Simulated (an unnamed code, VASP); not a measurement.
## SnS2 in two plane-wave programs

Aim: how closely do two programs agree when they are given the same cell, functional and k mesh? Of the first pair: The structure shown is the end of the unnamed-code relaxation below.

Calculated with the unnamed code; plane waves, with VASP 6.6.1 beside it; PBE with D3(BJ).

### Step 1. Starting point

The cell holds 18 atoms: 6 Sn and 12 S. Its edges and angles: a = 3.669 Å, b = 3.669 Å, c = 88.680 Å, α = 90.0°, β = 90.0°, γ = 120.0°. Vacuum lies along c.

### Step 2. The unnamed code: relaxation, PBE with D3(BJ)

The unnamed code runs on its PAW soft_1 files.

This run makes the geometry at which the two programs are then compared.

Contents of input.yaml:

```yaml
crystal:
  lattice:
    - [3.6687557182, 0.0, 0.0]
    - [-1.8343778591, 3.1772356523, 0.0]
    - [0.0, 0.0, 88.67995472]
  atoms:
    - { symbol: Sn, position: [0.0, 0.0, 0.1093201781] }
    - { symbol: S, position: [0.3333333333, 0.6666666667, 0.1260046938] }
    - { symbol: S, position: [0.6666666667, 0.3333333333, 0.0926077468] }
    - { symbol: Sn, position: [0.0, 0.0, 0.1748621119] }
    - { symbol: S, position: [0.3333333333, 0.6666666667, 0.1915351592] }
    - { symbol: S, position: [0.6666666667, 0.3333333333, 0.1581881937] }
    - { symbol: Sn, position: [0.0, 0.0, 0.2403793717] }
    - { symbol: S, position: [0.3333333333, 0.6666666667, 0.2570521558] }
    - { symbol: S, position: [0.6666666667, 0.3333333333, 0.2237066048] }
    - { symbol: Sn, position: [0.0, 0.0, 0.3058545562] }
    - { symbol: S, position: [0.3333333333, 0.6666666667, 0.3225273232] }
    - { symbol: S, position: [0.6666666667, 0.3333333333, 0.2891817722] }
    - { symbol: Sn, position: [0.0, 0.0, 0.3713718161] }
    - { symbol: S, position: [0.3333333333, 0.6666666667, 0.3880457343] }
    - { symbol: S, position: [0.6666666667, 0.3333333333, 0.3546987688] }
    - { symbol: Sn, position: [0.0, 0.0, 0.4369137499] }
    - { symbol: S, position: [0.3333333333, 0.6666666667, 0.4536261812] }
    - { symbol: S, position: [0.6666666667, 0.3333333333, 0.4202292342] }
  periodic: [true, true, false]
kpoints:
  mp_grid: { grid: [9, 9, 1] }
hamiltonian:
  xc: pbe
  dispersion: d3bj
  pseudopotentials: { kind: paw, paw: { folder: soft_1 } }
scf:
  occupations: { method: fixed }
output:
  forces: true
  stress: true
  eigenvalues: true
relax:
  adjacent_minimum: "off"
  f_tol: 0.001
  max_steps: 60
  cell: { stress_2d_tol: 0.002 }
```

Command:

```bash
$ dft run input.yaml --threads 8 --pin off --max-ram 20480MiB --backend cpu --events-out ev --progress --plain --runs-dir out
```

Numbers of over 12 decimals in the logs are rounded to 6 here.

The program printed:

```text
Engine: dft, aarch64-unknown-linux-gnu
Pseudopotentials: kind: paw
Pseudopotential: Sn, paw, valence charge 14, recommended cutoff 420 eV (normal), soft_1/Sn.paw
Pseudopotential: S, paw, valence charge 6, recommended cutoff 420 eV (normal), soft_1/S.paw
Functional definition: PBE
  parameter kappa = 0.804
  parameter beta = 0.066725
  exchange = pbe_x(kappa = kappa, mu = beta*pi^2/3)
  correlation = pbe_c(beta = beta)
Crystal: 18 atoms, lattice volume = 1033.698 Å³
Basis set: ecut = 420 eV, 20133 PW (Γ), exchange–correlation on 50×50×1200 points (8 copies of the dense FFT grid, shifted against one another)
Bands: 96, of which v1, the nominal top of the filled ones, is band 78 counted from 1 (77 counted from 0)
Symmetry: 12 space group operations
Space group: P-3m1 (ITA 164), of the structure as read, at distance tolerance 1.0e-4 Å
k-points: 12 of 81
Non-local potential: Sn, projectors of the file, l = 0: 2, l = 1: 2, l = 2: 2, l = 3: 1
Non-local potential: S, projectors of the file, l = 0: 2, l = 1: 2, l = 2: 1
PAW form: soft (Blöchl's): semilocal exchange-correlation on the pseudo side does not see the compensation charge
PAW one-centre angular grid: Sn, 590 points (default); XC on 64 Gauss nodes
PAW one-centre angular grid: S, 110 points (default); XC on 64 Gauss nodes
Initial density: superposition of atomic densities (neutral atoms: chi_scale 0, normalization atom)
Initial wavefunctions: pseudopotential atomic-orbital guess
Functional: x = pbe(κ = 0.804, μ = 0.219515), c = pbe(β = 0.066725)
SCF iter   1: F=—  HF=-46985.648800 eV  |F-HF|=—  |Δ(HF+E_count)|=         —  Δρ=2.54e-2  dr2=1.06e1  ethr=3.10e-3  ⟨swp⟩=7.8  Hψ=5676  notcnv=0  defer=170
preconditioner: auto → Resta (q_TF=auto, 1.991 Å⁻¹)  ε∞=1.9  [insulator: Δε(μ)=1.868 eV  Ē_g=15.262 eV  n_scr=98 (ndim 8)  ℏωp=14.4 eV  f_vac=0.600  ε∞_Penn≈1.9  vacuum switching on, ρ_ref=1.7e-2 e/Å³]
SCF iter   2: F=—  HF=-46982.713751 eV  |F-HF|=—  |Δ(HF+E_count)|=    2.94e0  Δρ=1.06e-2  dr2=9.32e-1  ethr=3.10e-3  ⟨swp⟩=4.6  Hψ=2908  notcnv=0  defer=175
SCF iter   3: F=—  HF=-46982.600907 eV  |F-HF|=—  |Δ(HF+E_count)|=   1.13e-1  Δρ=5.05e-3  dr2=1.70e-1  ethr=5.97e-4  ⟨swp⟩=3.2  Hψ=1719  notcnv=0  defer=190
SCF iter   4: F=—  HF=-46982.617742 eV  |F-HF|=—  |Δ(HF+E_count)|=   1.68e-2  Δρ=1.06e-3  dr2=3.56e-2  ethr=1.09e-4  ⟨swp⟩=3.5  Hψ=2364  notcnv=0  defer=192
SCF iter   5: F=—  HF=-46982.627276 eV  |F-HF|=—  |Δ(HF+E_count)|=   9.53e-3  Δρ=1.03e-3  dr2=1.10e-1  ethr=2.28e-5  ⟨swp⟩=5.3  Hψ=2215  notcnv=0  defer=192  recentre
SCF iter   6: F=—  HF=-46982.615997 eV  |F-HF|=—  |Δ(HF+E_count)|=   1.13e-2  Δρ=2.09e-4  dr2=9.67e-4  ethr=2.28e-5  ⟨swp⟩=3.9  Hψ=1741  notcnv=0  defer=192
SCF iter   7: F=—  HF=-46982.616373 eV  |F-HF|=—  |Δ(HF+E_count)|=   3.76e-4  Δρ=1.44e-4  dr2=1.75e-3  ethr=6.20e-7  ⟨swp⟩=3.2  Hψ=2365  notcnv=0  defer=192
SCF iter   8: F=—  HF=-46982.616224 eV  |F-HF|=—  |Δ(HF+E_count)|=   1.49e-4  Δρ=5.31e-5  dr2=5.03e-5  ethr=6.20e-7  ⟨swp⟩=2.6  Hψ=1406  notcnv=0  defer=192
SCF iter   9: F=—  HF=-46982.616365 eV  |F-HF|=—  |Δ(HF+E_count)|=   1.41e-4  Δρ=2.46e-5  dr2=2.63e-5  ethr=3.22e-8  ⟨swp⟩=3.2  Hψ=2426  notcnv=0  defer=189
SCF iter  10: F=—  HF=-46982.616366 eV  |F-HF|=—  |Δ(HF+E_count)|=   9.40e-7  Δρ=1.63e-5  dr2=1.74e-5  ethr=1.69e-8  ⟨swp⟩=3.0  Hψ=1703  notcnv=0  defer=184
SCF iter  11: F=—  HF=-46982.616365 eV  |F-HF|=—  |Δ(HF+E_count)|=   1.63e-6  Δρ=7.15e-6  dr2=1.38e-6  ethr=1.11e-8  ⟨swp⟩=2.2  Hψ=1349  notcnv=0  defer=184
iter 12 did not close the SCF: its close was put off until two iterations running show no level that it waits for move by more than its bar (scf_convergence_deferred on its scf_iter line)
SCF iter  12: F=-46982.616365 eV  HF=-46982.616365 eV  |F-HF|=5.21e-8  |Δ(HF+E_count)|=   8.78e-8  Δρ=2.35e-6  dr2=9.41e-8  ethr=6.41e-11  ⟨swp⟩=30.8  Hψ=13295  notcnv=0
iter 13 did not close the SCF: its close was put off until two iterations running show no level that it waits for move by more than its bar (scf_convergence_deferred on its scf_iter line)
SCF iter  13: F=-46982.616365 eV  HF=-46982.616365 eV  |F-HF|=2.40e-8  |Δ(HF+E_count)|=   1.18e-9  Δρ=1.09e-6  dr2=3.28e-8  ethr=6.03e-11  ⟨swp⟩=4.0  Hψ=4777  notcnv=0
SCF iter  14: F=-46982.616365 eV  HF=-46982.616365 eV  |F-HF|=2.44e-8  |Δ(HF+E_count)|=   3.32e-9  Δρ=5.30e-7  dr2=2.55e-8  ethr=2.10e-11  ⟨swp⟩=4.1  Hψ=4797  notcnv=0
SCF 1 converged in 14 iterations: F = -46982.616365 eV  dr2 = 2.55e-8
  greatest PAW one-centre occupation: 0.993 electrons in one spin orbital (limit 2), on the Sn atom at site 15 (counted from 0), in its partial waves of l = 2
relax step   1: F+E_penalty+E_count = -46982.61636483 eV  Δ(F+E_penalty+E_count) = +0.000e0 eV  max|allowed force component| = 7.010e-4 eV/Å  Δτ_max = 0.0000 Å  P = -0.006 N/m  Ω = 1033.698 Å³  fix = [c, alpha, beta]  reactions: c -0.000 N/m  (14 SCF iters, dr2 threshold 1.00e-7 eV, accepted)
[...]
basis re-selected at this cell: Δ(F+E_penalty+E_count) = +1.702e-6 eV, ΔP = -0.000 N/m vs the last step (what re-selecting the basis moved, of the pressure what is left beyond the Pulay correction that the steps carried, after the strain that the cell walked since its last selection, with what the two solves' SCF thresholds leave and, on support functions, any second-order correction that the steps lacked; it is no m [...]
SCF converged after 16 iterations
Free energy (F): -46982.616365 eV
Harris-Foulkes:  -46982.616365 eV  (|F-HF|=2.47e-10)
Internal energy: -46982.616365 eV  (E = F + TS)
E sigma→0 (E₀):  -46982.616365 eV
Fermi energy:    -6.583018 eV
--- Per-component energies (eV) ---
  E_band       = -2758.448097
  E_kinetic    = 2274.537827
  E_local      = -2020639.189455  (includes V_loc(G=0)·N_el)
  E_nonlocal   = 1286.595592
  E_hartree    = 1008931.807638
  E_xc         = -1814.463982
  E_vxc        = -1465.223804  (∫ρ·V_xc dr)
  E_paw        = -33534.603020  (= ΣΔE_a)
  E_vpaw       = -2078.785320  (= ΣTr[D̂ρ^β])
  E_aug_tail   = 0.001767  (compensation charges beyond the density's cutoff)
  E_ewald      = 996518.297076
  E_disp       = -5.599808  (pairwise vdW)
  E_smearing   = -0.000000  (= −TS)
  E_closure    = -0.000000  (closes the sum)
  Σ components = -46982.616365   (vs F -46982.616365, Δ=0.00e0)
--- Forces (eV/Å), atoms counted from 1 ---
  atom   1  Sn    -0.00000000     0.00000000    -0.00011196
  atom   2  S      0.00000000     0.00000000    -0.00037946
  atom   3  S     -0.00000000    -0.00000000     0.00013300
  atom   4  Sn     0.00000000     0.00000000     0.00003531
  atom   5  S      0.00000000     0.00000000     0.00001393
  atom   6  S      0.00000000    -0.00000000     0.00042568
  atom   7  Sn    -0.00000000    -0.00000000    -0.00004633
  atom   8  S     -0.00000000     0.00000000     0.00004585
  atom   9  S      0.00000000    -0.00000000    -0.00014946
  atom  10  Sn     0.00000000     0.00000000     0.00004633
  atom  11  S      0.00000000     0.00000000     0.00014946
  atom  12  S     -0.00000000    -0.00000000    -0.00004585
  atom  13  Sn     0.00000000    -0.00000000    -0.00003531
  atom  14  S      0.00000000     0.00000000    -0.00042568
  atom  15  S      0.00000000    -0.00000000    -0.00001393
  atom  16  Sn    -0.00000000    -0.00000000     0.00011196
  atom  17  S      0.00000000     0.00000000    -0.00013300
  atom  18  S      0.00000000    -0.00000000     0.00037946
  max |Σ_I F_I| component: 1.84e-17 eV/Å
--- 2D stress c σ (N/m, compression-positive) ---
        0.001165      -0.000000       0.000000
        0.000000       0.001165      -0.000000
        0.000000      -0.000000       0.000000
  P = ½ c Tr σ = 0.0012 N/m
--- Band table (eV; the first three rows and the last of 12) ---
  k-point 0: bands = [... 74 lower, -6.8581, -6.8464, -6.8464, -6.6441, -4.7397, -4.5435, -4.2739, -4.0009, ... 14 higher]
  k-point 1: bands = [... 74 lower, -6.7933, -6.7585, -6.7404, -6.5906, -4.0864, -4.0125, -3.9103, -3.8067, ... 14 higher]
  k-point 2: bands = [... 74 lower, -6.8169, -6.7659, -6.7342, -6.6707, -4.3502, -4.2564, -4.1259, -3.9864, ... 14 higher]
  k-point 11: bands = [... 74 lower, -7.0963, -7.0963, -6.9438, -6.9438, -4.6577, -4.5064, -4.2874, -4.0407, ... 14 higher]
  ° read free of the cell's end (the report's vacuum.weakly_bound_levels)
--- Relaxed structure (3 steps of the walk, 2 accepted, 1 SCFs on fresh bases) ---
  F+E_penalty+E_count = -46982.61636526 eV   max|allowed force component| = 4.257e-4 eV/Å   (the final SCF, on the basis selected at the relaxed cell)
  cell:  # Å, volume = 1033.6609 Å³
    - [3.668690, 0.0, 0]
    - [-1.834345, 3.177179, 0]
    - [0, 0, 88.67995472]
  atoms:
    - { symbol: Sn, position: [0, 0, 0.109327] }
    - { symbol: S, position: [0.333333, 0.666667, 0.126012] }
    - { symbol: S, position: [0.666667, 0.333333, 0.092614] }
    - { symbol: Sn, position: [0, 0, 0.174852] }
    - { symbol: S, position: [0.333333, 0.666667, 0.191526] }
    - { symbol: S, position: [0.666667, 0.333333, 0.158177] }
    - { symbol: Sn, position: [0, 0, 0.240367] }
    - { symbol: S, position: [0.333333, 0.666667, 0.257041] }
    - { symbol: S, position: [0.666667, 0.333333, 0.223694] }
    - { symbol: Sn, position: [0, 0, 0.305866] }
    - { symbol: S, position: [0.333333, 0.666667, 0.322540] }
    - { symbol: S, position: [0.666667, 0.333333, 0.289193] }
    - { symbol: Sn, position: [0, 0, 0.371382] }
    - { symbol: S, position: [0.333333, 0.666667, 0.388057] }
    - { symbol: S, position: [0.666667, 0.333333, 0.354708] }
    - { symbol: Sn, position: [0, 0, 0.436907] }
    - { symbol: S, position: [0.333333, 0.666667, 0.453620] }
    - { symbol: S, position: [0.666667, 0.333333, 0.420222] }
```

Elapsed: 70 s, on 8 threads of Arm Neoverse V2, shared host; peak memory 4.2 GiB.

In the SCF lines HF is the Harris–Foulkes energy and dr2 the Hartree energy of the density residual, in eV; the loop may stop once dr2 is under the threshold and the program's other checks hold. Hψ counts applications of the Hamiltonian.

(Continued in part 2 of 3.)

[Lines on the potential files, build, host, timing and source positions are cut from VASP's logs without a mark.]

[Logs are printed without paths, hosts, clocks, repeated set-up lines and the standing remarks that a program may print on its own settings, such as how far it seeks lower states.]

[Hosts, paths, dates, database ids (printed as entryN), source tags and the programs' standing remarks are cut or masked in the printed files.]

[VASP runs that did not converge can be left out without a line of their own.]
